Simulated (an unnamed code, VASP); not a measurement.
# CsBaSi: VASP beside the unnamed code, part 3 of 3

One calculation is typed for both programs; each brings its own data sets. How far apart do they land? The cell is generated by rule, not measured, and may not be a known phase. The cell is taken from a series of runs on this material, whose earlier steps may have relaxed, scaled, displaced or heated it; both programs get it as it stands.

VASP 6.6.1 and the unnamed code.

So far: Starting point; the unnamed code: zone-centre phonons, PBEsol; VASP: zone-centre phonons, PBEsol.

### 3. VASP: zone-centre phonons, PBEsol (continued)

Level of this step: PBEsol; plane waves and PAW (Ba_sv, Cs_sv, Si); invented cell (VASP).

Numbers of over 12 decimals in the logs are rounded to 6 here.

From OUTCAR (step 3):

```text
ion  position               nearest neighbor table
   1  0.333  0.667  0.000-   5 3.51   6 3.51   5 3.51   6 3.51   5 3.51   6 3.51   2 3.85   2 3.85
                             4 3.87   3 3.87   3 3.87   4 3.87   3 3.87   4 3.87
   2  0.333  0.667  0.500-   3 3.78   4 3.78   3 3.78   4 3.78   3 3.78   4 3.78   1 3.85   1 3.85

  LATTYP: Found a hexagonal cell.
 ALAT       =     5.7166352328
 C/A-ratio  =     1.3482067727

 Subroutine GETGRP returns: Found 12 space group operations
 (whereof 12 operations were pure point group operations)

The static configuration has the point symmetry D_3h.

 Found     21 irreducible k-points:

   k-points           NKPTS =     21   k-points in BZ     NKDIM =     21   number of bands    NBANDS=     29

   dimension x,y,z NGX =    42 NGY =   42 NGZ =   56
   dimension x,y,z NGXF=    84 NGYF=   84 NGZF=  112

   ENCUT  =  500.0 eV  36.75 Ry    6.06 a.u.  10.42 10.42 14.05*2*pi/ulx,y,z

   NELECT =      46.0000    total number of electrons

 k-points in reciprocal lattice and weights: Automatic mesh
   0.00000000  0.00000000  0.00000000       0.007
   0.16666667  0.00000000  0.00000000       0.042
   0.33333333  0.00000000  0.00000000       0.042
   0.50000000  0.00000000  0.00000000       0.021
   0.16666667  0.16666667  0.00000000       0.042
   0.33333333  0.16666667  0.00000000       0.083
   0.33333333  0.33333333  0.00000000       0.014
   0.00000000  0.00000000  0.25000000       0.014
   0.16666667  0.00000000  0.25000000       0.083
[...]
0.33333333  0.16666667  0.50000000       0.083
   0.33333333  0.33333333  0.50000000       0.014

 average (electrostatic) potential at core
       1 -36.3887       2 -37.7169       3 -48.8406       4 -48.8406       5 -85.0728
       6 -85.0728

  Total        0.4452129      0.4452129      0.3960628      0.0000000      0.0000000      0.0000000
  in kB        3.2701659      3.2701659      2.9091493      0.0000000      0.0000000      0.0000000
  external PRESSURE =       3.1498270 kB  Pullay stress =       0.0000000 kB

  energy-cutoff  :      500.00
  volume of cell :      218.13
      direct lattice vectors                 reciprocal lattice vectors
     5.716635233  0.000000000  0.000000000     0.174928076  0.100994772  0.000000000
    -2.858317616  4.950751336  0.000000000     0.000000000  0.201989543  0.000000000
     0.000000000  0.000000000  7.707206338     0.000000000  0.000000000  0.129748700

 POSITION                                       TOTAL-FORCE (eV/Angst)
 -----------------------------------------------------------------------------------
     -0.00000      3.30050      0.00000         0.000000      0.000000      0.000000
     -0.00000      3.30050      3.85360         0.000000     -0.000000      0.000000
      0.00000      0.00000      2.01806         0.000000      0.000000      0.002036
      0.00000      0.00000      5.68915        -0.000000      0.000000     -0.002036
      2.85832      1.65025      1.19154        -0.000000      0.000000     -0.001989
      2.85832      1.65025      6.51567        -0.000000      0.000000      0.001989
 -----------------------------------------------------------------------------------
    total drift:                                0.000000     -0.000000     -0.000000

 Eigenvectors and eigenvalues of the dynamical matrix
 ----------------------------------------------------

   1 f  =    9.798220 THz    61.564030 2PiTHz  326.833430 cm-1    40.522163 meV
             X         Y         Z           dx          dy          dz
     -0.000000  3.300501  0.000000    -0.000000    0.000000   -0.000000
     -0.000000  3.300501  3.853603     0.000000   -0.000000    0.000000
      0.000000  0.000000  2.018055     0.000000   -0.000000   -0.000906
      0.000000  0.000000  5.689151    -0.000000    0.000000    0.000906
      2.858318  1.650250  1.191539    -0.000000    0.000000    0.707106
      2.858318  1.650250  6.515667     0.000000   -0.000000   -0.707106

   2 f  =    4.926382 THz    30.953370 2PiTHz  164.326408 cm-1    20.373869 meV
             X         Y         Z           dx          dy          dz
     -0.000000  3.300501  0.000000     0.000000    0.000000    0.000000
     -0.000000  3.300501  3.853603    -0.000000   -0.000000   -0.000000
      0.000000  0.000000  2.018055    -0.260034   -0.000000   -0.000000
      0.000000  0.000000  5.689151     0.260034    0.000000    0.000000
      2.858318  1.650250  1.191539     0.657558    0.000001   -0.000000
      2.858318  1.650250  6.515667    -0.657558   -0.000001   -0.000000

   3 f  =    4.926382 THz    30.953370 2PiTHz  164.326408 cm-1    20.373869 meV
             X         Y         Z           dx          dy          dz
     -0.000000  3.300501  0.000000    -0.000000    0.000000   -0.000000
     -0.000000  3.300501  3.853603     0.000000   -0.000000   -0.000000
      0.000000  0.000000  2.018055    -0.000000    0.260034    0.000000
      0.000000  0.000000  5.689151     0.000000   -0.260034   -0.000000
      2.858318  1.650250  1.191539     0.000001   -0.657558   -0.000000
      2.858318  1.650250  6.515667    -0.000001    0.657558   -0.000000

   4 f  =    4.898134 THz    30.775885 2PiTHz  163.384170 cm-1    20.257046 meV
             X         Y         Z           dx          dy          dz
     -0.000000  3.300501  0.000000    -0.248657   -0.000002   -0.000000
     -0.000000  3.300501  3.853603     0.093603    0.000001    0.000000
      0.000000  0.000000  2.018055    -0.217286   -0.000002    0.000000
      0.000000  0.000000  5.689151    -0.217286   -0.000002    0.000000
      2.858318  1.650250  1.191539     0.646135    0.000005   -0.000000
      2.858318  1.650250  6.515667     0.646135    0.000005   -0.000000

   5 f  =    4.898134 THz    30.775885 2PiTHz  163.384170 cm-1    20.257046 meV
             X         Y         Z           dx          dy          dz
     -0.000000  3.300501  0.000000    -0.000002    0.248657    0.000000
     -0.000000  3.300501  3.853603     0.000001   -0.093603    0.000000
      0.000000  0.000000  2.018055    -0.000002    0.217286   -0.000000
      0.000000  0.000000  5.689151    -0.000002    0.217286    0.000000
      2.858318  1.650250  1.191539     0.000005   -0.646135    0.000000
      2.858318  1.650250  6.515667     0.000005   -0.646135    0.000000

   6 f  =    2.859771 THz    17.968468 2PiTHz   95.391676 cm-1    11.827055 meV
             X         Y         Z           dx          dy          dz
     -0.000000  3.300501  0.000000    -0.000000   -0.000000    0.777286
     -0.000000  3.300501  3.853603     0.000000   -0.000000   -0.471277
      0.000000  0.000000  2.018055     0.000000    0.000000   -0.021460
      0.000000  0.000000  5.689151    -0.000000    0.000000   -0.021460
      2.858318  1.650250  1.191539    -0.000000    0.000000   -0.293941
      2.858318  1.650250  6.515667     0.000000   -0.000000   -0.293941

   7 f  =    2.679476 THz    16.835646 2PiTHz   89.377706 cm-1    11.081418 meV
             X         Y         Z           dx          dy          dz
     -0.000000  3.300501  0.000000     0.757554    0.000003   -0.000000
     -0.000000  3.300501  3.853603     0.145494    0.000001   -0.000000
      0.000000  0.000000  2.018055    -0.449684   -0.000002    0.000000
      0.000000  0.000000  5.689151    -0.449684   -0.000002   -0.000000
      2.858318  1.650250  1.191539    -0.015994   -0.000000   -0.000000
      2.858318  1.650250  6.515667    -0.015994   -0.000000   -0.000000

   8 f  =    2.679476 THz    16.835646 2PiTHz   89.377706 cm-1    11.081418 meV
             X         Y         Z           dx          dy          dz
     -0.000000  3.300501  0.000000    -0.000003    0.757554    0.000000
     -0.000000  3.300501  3.853603    -0.000001    0.145494   -0.000000
      0.000000  0.000000  2.018055     0.000002   -0.449684   -0.000000
      0.000000  0.000000  5.689151     0.000002   -0.449684   -0.000000
      2.858318  1.650250  1.191539     0.000000   -0.015994   -0.000000
      2.858318  1.650250  6.515667     0.000000   -0.015994   -0.000000

   9 f  =    1.668649 THz    10.484429 2PiTHz   55.660131 cm-1     6.900974 meV
             X         Y         Z           dx          dy          dz
     -0.000000  3.300501  0.000000     0.000000   -0.000000   -0.000000
     -0.000000  3.300501  3.853603    -0.000000    0.000000   -0.000000
      0.000000  0.000000  2.018055     0.000000   -0.000000    0.707106
      0.000000  0.000000  5.689151    -0.000000   -0.000000   -0.707106
      2.858318  1.650250  1.191539     0.000000   -0.000000    0.000906
      2.858318  1.650250  6.515667    -0.000000   -0.000000   -0.000906

  10 f  =    1.260778 THz     7.921704 2PiTHz   42.055040 cm-1     5.214158 meV
             X         Y         Z           dx          dy          dz
     -0.000000  3.300501  0.000000     0.000000   -0.000000    0.000000
     -0.000000  3.300501  3.853603     0.000000    0.000000    0.000000
      0.000000  0.000000  2.018055    -0.657558    0.000004    0.000000
      0.000000  0.000000  5.689151     0.657558   -0.000004   -0.000000
      2.858318  1.650250  1.191539    -0.260034    0.000002   -0.000000
      2.858318  1.650250  6.515667     0.260034   -0.000002   -0.000000

  11 f  =    1.260778 THz     7.921704 2PiTHz   42.055040 cm-1     5.214158 meV
             X         Y         Z           dx          dy          dz
     -0.000000  3.300501  0.000000    -0.000000   -0.000000   -0.000000
     -0.000000  3.300501  3.853603     0.000000    0.000000   -0.000000
      0.000000  0.000000  2.018055     0.000004    0.657558    0.000000
      0.000000  0.000000  5.689151    -0.000004   -0.657558    0.000000
      2.858318  1.650250  1.191539     0.000002    0.260034   -0.000000
      2.858318  1.650250  6.515667    -0.000002   -0.260034   -0.000000

  12 f  =    1.166941 THz     7.332105 2PiTHz   38.924956 cm-1     4.826077 meV
             X         Y         Z           dx          dy          dz
     -0.000000  3.300501  0.000000    -0.000000   -0.000000   -0.352655
     -0.000000  3.300501  3.853603    -0.000000    0.000000   -0.610285
      0.000000  0.000000  2.018055    -0.000000   -0.000000    0.501405
      0.000000  0.000000  5.689151     0.000000    0.000000    0.501405
      2.858318  1.650250  1.191539    -0.000000   -0.000000   -0.013644
      2.858318  1.650250  6.515667    -0.000000   -0.000000   -0.013644

  13 f  =    1.123903 THz     7.061692 2PiTHz   37.489374 cm-1     4.648088 meV
             X         Y         Z           dx          dy          dz
     -0.000000  3.300501  0.000000    -0.376606    0.000015   -0.000000
     -0.000000  3.300501  3.853603     0.851269   -0.000034    0.000000
      0.000000  0.000000  2.018055    -0.172673    0.000007    0.000000
      0.000000  0.000000  5.689151    -0.172673    0.000007   -0.000000
      2.858318  1.650250  1.191539    -0.192194    0.000008    0.000000
      2.858318  1.650250  6.515667    -0.192194    0.000008    0.000000
    [... 43 further lines ...]
      2.858318  1.650250  1.191539     0.000000    0.000000    0.604807
      2.858318  1.650250  6.515667     0.000000    0.000000    0.604807

 ELASTIC MODULI CONTR FROM IONIC RELAXATION (kBar)
 Direction    XX          YY          ZZ          XY          YZ          ZX
 --------------------------------------------------------------------------------
 XX        -347.8458    228.1758     17.8608     -0.0000     -0.0000     -0.0000
 YY         228.1758   -347.8458     17.8608      0.0000      0.0000      0.0000
 ZZ          17.8608     17.8608   -283.6611      0.0000      0.0000      0.0000
 XY          -0.0000      0.0000      0.0000   -288.0108      0.0000      0.0000
 YZ          -0.0000      0.0000      0.0000      0.0000    -51.0582     -0.0000
 ZX          -0.0000      0.0000      0.0000      0.0000     -0.0000    -51.7653
 --------------------------------------------------------------------------------
```

Harder data sets than Ba_sv exist (the GW ones), and pressures, volumes and forces can shift noticeably with them.

### 4. Differences

Known differences besides the potentials themselves: the cutoff is 420 eV in the unnamed code and 500 eV in VASP; the unnamed code makes its cores anew for this functional, VASP keeps those of its PBE data sets. Total energies have different zeros and are not compared.

Compared:

```
                                              quantity  unnamed  VASP  difference
optical mode 1 (imaginary, printed as negative) (cm⁻¹)   -53.2  -51.1        -2.1
                            optical mode 2 to 3 (cm⁻¹)    33.2   37.5        -4.3
                                 optical mode 4 (cm⁻¹)    37.2   38.9        -1.7
                            optical mode 5 to 6 (cm⁻¹)    40.4   42.1        -1.6
                                 optical mode 7 (cm⁻¹)    54.2   55.7     -2.61 %
                            optical mode 8 to 9 (cm⁻¹)    87.1   89.4     -2.54 %
                                optical mode 10 (cm⁻¹)    92.9   95.4     -2.57 %
                          optical mode 11 to 12 (cm⁻¹)   159.7  163.4     -2.29 %
                          optical mode 13 to 14 (cm⁻¹)   161.3  164.3     -1.81 %
                                optical mode 15 (cm⁻¹)   325.8  326.8     -0.30 %
```

Modes are paired by rising frequency, not by their patterns, so a pair may set unlike modes beside each other; they are those without the splitting of longitudinal modes.

### 5. What came out

```json
{"r.m.s. difference of the optical zone-centre modes, each program's sorted by frequency (zone-centre phonons, PBEsol)": "2.8 cm⁻¹", "difference in optical mode 7 (zone-centre phonons, PBEsol)": "-2.6 %"}
```

In words: The r.m.s. difference of the optical zone-centre modes, each program's sorted by frequency is 2.8 cm⁻¹ (zone-centre phonons, PBEsol). Among the rows given in per cent, the largest difference of the zone-centre phonons, PBEsol pair is in optical mode 7, -2.6 %. How closely two codes agree says nothing of how well the functional describes the real material.

What the underlying runs cost (DFPT phonons, PBEsol, CsBaSi, 6 atoms, k-mesh 6×6×4), on shared hosts:

| program | cutoff | hardware | wall time |
| --- | --- | --- | --- |
| VASP | 500 eV | 2 MPI ranks of Intel Xeon Platinum 8259CL at 2.50GHz (Skylake/Cascade Lake) | not given |
| unnamed code | 420 eV | 8 threads of Arm Neoverse V2 | 45 s |

[Lines on the potential files, build, host, timing and source positions are cut from VASP's logs without a mark.]

[Logs are printed without paths, hosts, clocks, repeated set-up lines and the standing remarks that a program may print on its own settings, such as how far it seeks lower states.]

[Hosts, paths, dates, database ids (printed as entryN), source tags and the programs' standing remarks are cut or masked in the printed files.]

[VASP runs that did not converge can be left out without a line of their own.]
